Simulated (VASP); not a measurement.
# SbAs (zincblende type) (F-43m) in VASP: a series of runs

Runs on SbAs (zincblende type). Level: PBE. Tasks: electric field gradients.

All numbers are computed with VASP 6.6.1; they aren't measurements. Logs are shortened: lines on timing, memory, paths and dates and some standing lists are left out, and cuts for length are marked.

### 1 The cell of the first run

Symmetry: F-43m, No. 216, cubic system. The conventional cell has a = 6.495 Å, b = 6.495 Å, c = 6.495 Å, α = 90.00°, β = 90.00°, γ = 90.00°. As (site symmetry -43m) has 4 Sb at 2.81 Å within 3.7 Å. Within 3.7 Å of Sb (site symmetry -43m) lie 4 As at 2.81 Å.

### 2 Electric field gradients, PBE (34.25 Å³/atom)

The input, INCAR:

```
SYSTEM = SbAs
  PREC = Accurate
  ENCUT = 400
  EDIFF = 1E-8
  ISMEAR = -1
  SIGMA = 0.05
  LREAL = .FALSE.
  LASPH = .TRUE.
  NELM = 120
  ALGO = Normal
  ISIF = 2
  LWAVE = .FALSE.
  LCHARG = .FALSE.
  GGA = PE
  LEFG = .TRUE.
  NBANDS = 12
  GGA_COMPAT = .FALSE.
```

The input, KPOINTS:

```
regular mesh
0
G
  9 9 9
  0 0 0
```

The input, POSCAR:

```
SbAs
1.0
    0.0000000000      3.2474529556      3.2474529556
    3.2474529556      0.0000000000      3.2474529556
    3.2474529556      3.2474529556      0.0000000000
As Sb
1 1
Direct
    0.0000000000      0.0000000000      0.0000000000
    0.2500000000      0.2500000000      0.2500000000
```

Potentials or basis: VASP PAW PBE potentials, release 64 (As, Sb).

Launch:

```sh
> cat potpaw_PBE.64/As/POTCAR potpaw_PBE.64/Sb/POTCAR > POTCAR
> mpirun -np 1 vasp_std > vasp.out
```

OUTCAR:

```text
SYSTEM = SbAs
   PREC = Accurate
   ENCUT = 400
   EDIFF = 1E-8
   ISMEAR = -1
   LREAL = .FALSE.
   LASPH = .TRUE.
   NELM = 120
   ISIF = 2
   GGA = PE

 ion  position               nearest neighbor table
   1  0.000  0.000  0.000-   2 2.81   2 2.81   2 2.81   2 2.81
   2  0.250  0.250  0.250-   1 2.81   1 2.81   1 2.81   1 2.81

  LATTYP: Found a face centered cubic cell.
 ALAT       =     6.4949059112

  Lattice vectors:

 A1 = (   0.0000000000,   3.2474529556,   3.2474529556)
 A2 = (   3.2474529556,   0.0000000000,   3.2474529556)
 A3 = (   3.2474529556,   3.2474529556,   0.0000000000)

Analysis of symmetry for initial positions (statically):
=====================================================================
 Subroutine PRICEL returns:
 Original cell was already a primitive cell.

 Routine SETGRP: Setting up the symmetry group for a
 face centered cubic supercell.

 Subroutine GETGRP returns: Found 24 space group operations
 (whereof 24 operations were pure point group operations)
 out of a pool of 48 trial point group operations.

The static configuration has the point symmetry T_d .

Analysis of symmetry for dynamics (positions and initial velocities):
=====================================================================
 Subroutine PRICEL returns:
 Original cell was already a primitive cell.

 Routine SETGRP: Setting up the symmetry group for a
 face centered cubic supercell.

 Subroutine GETGRP returns: Found 24 space group operations
 (whereof 24 operations were pure point group operations)
 out of a pool of 48 trial point group operations.

The dynamic configuration has the point symmetry T_d .

 Subroutine INISYM returns: Found 24 space group operations
 (whereof 24 operations are pure point group operations),
 and found     1 'primitive' translations

----------------------------------------------------------------------------------------

                                     Primitive cell

  volume of cell :      68.4950

  direct lattice vectors                    reciprocal lattice vectors
     0.000000000  3.247452956  3.247452956    -0.153966819  0.153966819  0.153966819
     3.247452956  0.000000000  3.247452956     0.153966819 -0.153966819  0.153966819
     3.247452956  3.247452956  0.000000000     0.153966819  0.153966819 -0.153966819

  length of vectors
     4.592592013  4.592592013  4.592592013     0.266678352  0.266678352  0.266678352

  position of ions in fractional coordinates (direct lattice)
     0.000000000  0.000000000  0.000000000
     0.250000000  0.250000000  0.250000000

  ion indices of the primitive-cell ions
   primitive index   ion index
                 1           1
                 2           2

----------------------------------------------------------------------------------------

 KPOINTS: regular mesh

Automatic generation of k-mesh.
 Grid dimensions read from file:
 generate k-points for:    9    9    9

 Generating k-lattice:

  Cartesian coordinates                     Fractional coordinates (reciprocal lattice)
    -0.017107424  0.017107424  0.017107424     0.111111111  0.000000000  0.000000000
     0.017107424 -0.017107424  0.017107424     0.000000000  0.111111111  0.000000000
     0.017107424  0.017107424 -0.017107424     0.000000000  0.000000000  0.111111111

  Length of vectors
     0.029630928  0.029630928  0.029630928

  Shift w.r.t. Gamma in fractional coordinates (k-lattice)
     0.000000000  0.000000000  0.000000000

 Subroutine IBZKPT returns following result:
 ===========================================

 Found     35 irreducible k-points:

 Following reciprocal coordinates:
            Coordinates               Weight
  0.000000  0.000000  0.000000      1.000000
  0.111111  0.000000  0.000000      8.000000
  0.222222  0.000000  0.000000      8.000000
  0.333333  0.000000  0.000000      8.000000
  0.444444  0.000000  0.000000      8.000000
  0.111111  0.111111  0.000000      6.000000
[... 16 lines left out ...]
 -0.333333  0.333333  0.000000     12.000000
  0.444444  0.444444  0.000000      6.000000
 [... further k-points ...]
   k-points           NKPTS =     35   k-points in BZ     NKDIM =     35   number of bands    NBANDS=     12
   number of dos      NEDOS =    301   number of ions     NIONS =      2
   total plane-waves  NPLWV =  27000
   dimension x,y,z NGX =    30 NGY =   30 NGZ =   30
   dimension x,y,z NGXF=    60 NGYF=   60 NGZF=   60
   ions per type =               1   1
   NGX,Y,Z   is equivalent  to a cutoff of  10.86, 10.86, 10.86 a.u.
   NGXF,Y,Z  is equivalent  to a cutoff of  21.72, 21.72, 21.72 a.u.
 SYSTEM =  SbAs
   PREC   = accura    normal or accurate (medium, high low for compatibility)
   ISTART =      0    job   : 0-new  1-cont  2-samecut
   ICHARG =      2    charge: 1-file 2-atom 10-const
   ISPIN  =      1    spin polarized calculation?
   LNONCOLLINEAR =      F non collinear calculations
   LSORBIT =      F    spin-orbit coupling
   LASPH  =      T    aspherical Exc in radial PAW
   ENCUT  =  400.0 eV  29.40 Ry    5.42 a.u.   7.49  7.49  7.49*2*pi/ulx,y,z
   NELM   =    120;   NELMIN=  2; NELMDL= -5     # of ELM steps
   EDIFF  = 0.1E-07   stopping-criterion for ELM
   LREAL  =      F    real-space projection
   EDIFFG = 0.1E-06   stopping-criterion for IOM
   NSW    =      0    number of steps for IOM
   IBRION =     -1    ionic relax: 0-MD 1-quasi-New 2-CG
   NFREE  =      0    steps in history (QN), initial steepest desc. (CG)
   ISIF   =      2    stress and relaxation
   ISYM   =      2    0-nonsym 1-usesym 2-fastsym
   POTIM  = 0.5000    time-step for ionic-motion
   TEBEG  =    0.0;   TEEND  =   0.0 temperature during run
   PSTRESS=    0.0 pullay stress
   NELECT =      10.0000    total number of electrons
   NUPDOWN=      -1.0000    fix difference up-down
   EMIN   =  10.00;   EMAX   =-10.00  energy-range for DOS
   EFERMI =   0.00;   METHOD = LEGACY
   ISMEAR =    -1;   SIGMA  =   0.05  broadening in eV -4-tet -1-fermi 0-gaus
   EFERMI_NEDOS =   21; number of points for ismear=-14 and -15
   IALGO  =     38    algorithm
   IMIX   =      4    mixing-type and parameters
     AMIX     =   0.40;   BMIX     =  1.00
     AMIX_MAG =   1.60;   BMIX_MAG =  1.00
  volume/ion in A,a.u.               =      34.25       231.11
  Fermi-wavevector in a.u.,A,eV,Ry     =   0.862029  1.628999 10.110412  0.743094
  Thomas-Fermi vector in A             =   1.979771
   LORBIT       =      0    0 simple, 1 ext, 2 COOP (PROOUT), +10 PAW based schemes
   GGA     = PE    functional components
   LHFCALC =     F    Hartree Fock is set to
   AEXX    =    0.0000 exact exchange contribution
   IVDW    =     0    specifies the selected vdW correction
   LEPSILON=     F    determine dielectric tensor
   LRPA    =     F    only Hartree local field effects (RPA)
 non-spin polarized calculation
  energy-cutoff  :      400.00
  volume of cell :       68.49
 maximum number of plane-waves:      1261
 NGX is ok and might be reduce to    30
   NGX = 15   NGY = 15   NGZ = 15

 number of electron      10.0000002 magnetization

 Free energy of the ion-electron system (eV)
  ---------------------------------------------------
  ext. energy  EPLUGINS =         0.00000000
  ---------------------------------------------------
  free energy    TOTEN  =        -8.21676969 eV

  energy without entropy =       -8.20092053  energy(sigma->0) =       -8.20884511

 E-fermi :   3.7687     XC(G=0):  -8.3190

 val. band max:        3.7593068190   @ k =  -0.3333   0.4444   0.1111
 cond. band min:       3.7967324526   @ k =   0.4444   0.3333   0.0000
 fundamental gap:      0.0374256336
 Fermi energy:         3.7687460110

 k-point     1 :       0.0000    0.0000    0.0000
  band No.  band energies     occupation
      1      -8.8854      2.00000
      2      -1.7712      2.00000
      3       1.8564      2.00000
      4       1.8564      2.00000
      5       1.8564      2.00000
      6       4.4638      0.00000
      7       4.4638      0.00000
      8       4.4638      0.00000
      9       8.2505      0.00000
     10      10.9086      0.00000
     11      10.9086      0.00000
     12      12.2669      0.00000
[... 331 lines left out ...]
 k-point    24 :       0.4444    0.4444    0.0000
  band No.  band energies     occupation
      1      -7.1668      2.00000
      2      -5.4834      2.00000
      3       0.0850      2.00000
      4       0.0850      2.00000
      5       3.1439      1.99999
      6       3.4140      1.99834
      7       8.3162      0.00000
      8       8.3162      0.00000
      9       9.7615      0.00000
     10      11.3891      0.00000
     11      13.2516      0.00000
     12      13.2540      0.00000

 [... further k-points ...]

------------------------ aborting loop because EDIFF is reached ----------------------------------------

  FORCE on cell =-STRESS in cart. coord.  units (eV):
  Direction    XX          YY          ZZ          XY          YZ          ZX
  --------------------------------------------------------------------------------------
  -------------------------------------------------------------------------------------
  Total        0.4588976      0.4588976      0.4588976     -0.0000000     -0.0000000      0.0000000
  in kB       10.7341524     10.7341524     10.7341524     -0.0000000     -0.0000000      0.0000000
  external PRESSURE =      10.7341524 kB  Pullay stress =       0.0000000 kB

 VOLUME and BASIS-vectors are now :
 -----------------------------------------------------------------------------
  energy-cutoff  :      400.00
  volume of cell :       68.49
      direct lattice vectors                 reciprocal lattice vectors
     0.000000000  3.247452956  3.247452956    -0.153966819  0.153966819  0.153966819
     3.247452956  0.000000000  3.247452956     0.153966819 -0.153966819  0.153966819
     3.247452956  3.247452956  0.000000000     0.153966819  0.153966819 -0.153966819

 POSITION                                       TOTAL-FORCE (eV/Angst)
 -----------------------------------------------------------------------------------
      0.00000      0.00000      0.00000        -0.000000     -0.000000     -0.000000
      1.62373      1.62373      1.62373         0.000000      0.000000      0.000000
 -----------------------------------------------------------------------------------
    total drift:                               -0.000000     -0.000000     -0.000000

  FREE ENERGIE OF THE ION-ELECTRON SYSTEM (eV)
  ---------------------------------------------------
  free  energy   TOTEN  =        -8.2167696925 eV

  energy  without entropy=       -8.2009205302  energy(sigma->0) =       -8.20884511

 Electric field gradients (V/A^2)
---------------------------------------------------------------------
 ion       V_xx      V_yy      V_zz      V_xy      V_xz      V_yz
---------------------------------------------------------------------
   1      -0.000     0.000     0.000     0.000     0.000     0.000
   2       0.000    -0.000     0.000     0.000     0.000     0.000
---------------------------------------------------------------------

 Electric field gradients after diagonalization (V/A^2)
 (convention: |V_zz| > |V_xx| > |V_yy|)
----------------------------------------------------------------------
 ion       V_xx      V_yy      V_zz     asymmetry (V_yy - V_xx)/ V_zz
----------------------------------------------------------------------
   1      -0.000    -0.000     0.001       0.000
   2      -0.000    -0.000     0.000       0.000
----------------------------------------------------------------------

           NMR quadrupolar parameters

 Cq : quadrupolar parameter    Cq=e*Q*V_zz/h
 eta: asymmetry parameters     (V_yy - V_xx)/ V_zz
 Q  : nuclear electric quadrupole moment in mb (millibarn)
----------------------------------------------------------------------
 ion       Cq(MHz)       eta       Q (mb)
----------------------------------------------------------------------
   1       0.000       0.000       1.000
   2       0.000       0.000       1.000
----------------------------------------------------------------------
```

Wall time 37 s (1 thread of Intel Xeon 8481C, shared host); peak memory 0.17 GiB.

Results:

| Item | Value |
| --- | --- |
| Free energy | -8.2168 eV |
| Pressure | 1.1 GPa |
| Band gap on the k mesh | zero (bands 5 and 6 overlap by 0.92 eV) |
| Largest electric field gradient by atom | under 0.05 V/Å² on every atom |

Caveat: spin-orbit coupling is left out, which moves the levels of the heavy elements.

### 3 Electric field gradients, PBE

This run uses another cell than the first one, of 35.13 Å³/atom.

The input, INCAR:

```
SYSTEM = SbAs
PREC     = Accurate       ! precision mode
ENCUT    = 400            ! plane-wave cutoff, eV
EDIFF    = 1E-8           ! SCF threshold, eV
ISMEAR   = -1             ! smearing method
SIGMA    = 0.05           ! smearing width, eV
LREAL    = .False.        ! projectors in reciprocal space
LASPH    = .True.         ! aspherical terms in the spheres
NELM     = 120            ! most SCF steps
ALGO     = Normal         ! electronic algorithm
ISIF     = 2              ! what is computed and relaxed
LWAVE    = .False.        ! write WAVECAR
LCHARG   = .False.        ! write CHGCAR
GGA      = PE             ! functional
LEFG     = .True.       
NBANDS   = 12             ! bands
GGA_COMPAT= .False.
```

The input, KPOINTS:

```
Automatic mesh
0
Gamma
  9 9 9
  0 0 0
```

The input, POSCAR:

```
SbAs
1.0
    0.0000000000      3.2749750556      3.2749750556
    3.2749750556      0.0000000000      3.2749750556
    3.2749750556      3.2749750556      0.0000000000
As Sb
1 1
Direct
    0.0000000000      0.0000000000      0.0000000000
    0.2500000000      0.2500000000      0.2500000000
```

Potentials or basis: VASP PAW PBE potentials, release 64 (As, Sb).

Launch:

```sh
> cat potpaw_PBE.64/As/POTCAR potpaw_PBE.64/Sb/POTCAR > POTCAR
> mpirun -np 1 vasp_std > vasp.out
```

OUTCAR:

```text
SYSTEM = SbAs
   PREC = Accurate
   ENCUT = 400
   EDIFF = 1E-8
   ISMEAR = -1
   LREAL = .False.
   LASPH = .True.
   NELM = 120
   ISIF = 2
   GGA = PE

 ion  position               nearest neighbor table
   1  0.000  0.000  0.000-   2 2.84   2 2.84   2 2.84   2 2.84
   2  0.250  0.250  0.250-   1 2.84   1 2.84   1 2.84   1 2.84

  LATTYP: Found a face centered cubic cell.
 ALAT       =     6.5499501112

  Lattice vectors:

 A1 = (   0.0000000000,   3.2749750556,   3.2749750556)
 A2 = (   3.2749750556,   0.0000000000,   3.2749750556)
 A3 = (   3.2749750556,   3.2749750556,   0.0000000000)

Analysis of symmetry for initial positions (statically):
=====================================================================
 Subroutine PRICEL returns:
 Original cell was already a primitive cell.

 Routine SETGRP: Setting up the symmetry group for a
 face centered cubic supercell.

 Subroutine GETGRP returns: Found 24 space group operations
[... 547 lines left out ...]
  volume of cell :       70.25
      direct lattice vectors                 reciprocal lattice vectors
     0.000000000  3.274975056  3.274975056    -0.152672919  0.152672919  0.152672919
     3.274975056  0.000000000  3.274975056     0.152672919 -0.152672919  0.152672919
     3.274975056  3.274975056  0.000000000     0.152672919  0.152672919 -0.152672919

 POSITION                                       TOTAL-FORCE (eV/Angst)
 -----------------------------------------------------------------------------------
      0.00000      0.00000      0.00000        -0.000000     -0.000000     -0.000000
      1.63749      1.63749      1.63749         0.000000      0.000000      0.000000
 -----------------------------------------------------------------------------------
    total drift:                               -0.000000     -0.000000     -0.000000

  FREE ENERGIE OF THE ION-ELECTRON SYSTEM (eV)
  ---------------------------------------------------
  free  energy   TOTEN  =        -8.2228675977 eV

  energy  without entropy=       -8.2081681313  energy(sigma->0) =       -8.21551786

 Electric field gradients (V/A^2)
---------------------------------------------------------------------
 ion       V_xx      V_yy      V_zz      V_xy      V_xz      V_yz
---------------------------------------------------------------------
   1       0.000    -0.000    -0.000     0.000     0.000     0.000
   2       0.000    -0.000     0.000     0.000     0.000     0.000
---------------------------------------------------------------------

 Electric field gradients after diagonalization (V/A^2)
 (convention: |V_zz| > |V_xx| > |V_yy|)
----------------------------------------------------------------------
 ion       V_xx      V_yy      V_zz     asymmetry (V_yy - V_xx)/ V_zz
----------------------------------------------------------------------
   1      -0.000    -0.000     0.001       0.000
   2      -0.000    -0.000     0.000       0.000
----------------------------------------------------------------------

           NMR quadrupolar parameters

 Cq : quadrupolar parameter    Cq=e*Q*V_zz/h
 eta: asymmetry parameters     (V_yy - V_xx)/ V_zz
 Q  : nuclear electric quadrupole moment in mb (millibarn)
----------------------------------------------------------------------
 ion       Cq(MHz)       eta       Q (mb)
----------------------------------------------------------------------
   1       0.000       0.000       1.000
   2       0.000       0.000       1.000
----------------------------------------------------------------------
```

stdout:

```text
POSCAR found type information on POSCAR AsSb
 POSCAR found :  2 types and       2 ions
 scaLAPACK will be used
 LDA part: xc-table for (Slater+PW92), standard interpolation
 POSCAR, INCAR and KPOINTS ok, starting setup
 FFT: planning ... GRIDC
 FFT: planning ... GRID_SOFT
 FFT: planning ... GRID
 WAVECAR not read
 entering main loop
ion   1

ion   2
```

Run time: 28 s. Hardware: 1 thread of Intel Xeon 8481C, shared host; peak memory 0.18 GiB.

What came out:

- Free energy: -8.2229 eV
- Pressure: 0.0 GPa
- Band gap on the k mesh: zero (bands 5 and 6 overlap by 0.86 eV)
- Largest electric field gradient by atom: under 0.05 V/Å² on every atom

Caveat: spin-orbit coupling is left out, which moves the levels of the heavy elements.

The gap in the log of VASP goes by the Fermi energy; the results here count the filled bands.